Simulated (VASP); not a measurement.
Given:

```
CELL_PARAMETERS angstrom
      4.07587    -2.29304     0.00000
      4.07587     2.29304     0.00000
      2.86030     0.00000     3.62835
ATOMIC_POSITIONS crystal
  Bi 0.23400 0.23400 0.23400
  Bi 0.77178 0.77178 0.76600
```

Level of theory: PBE GGA, VASP's PBE PAW potentials (set 64) (plane waves; VASP). Run with 400 eV cut-off, 9×9×9 Γ-centred mesh, first-order Methfessel-Paxton smearing of 0.10 eV, potentials Bi_d.

Task: Predict the energy per atom (σ→0), pressure, largest force.

Result: 
- energy per atom (σ→0): -3.840 eV/atom
- pressure: 4.50 GPa
- largest force: 0.02567 Ry/bohr

Total energies compare only between runs with the same potentials, cut-off and functional.

The compound is Bi in the a7 structure. The cell was not relaxed at this level.
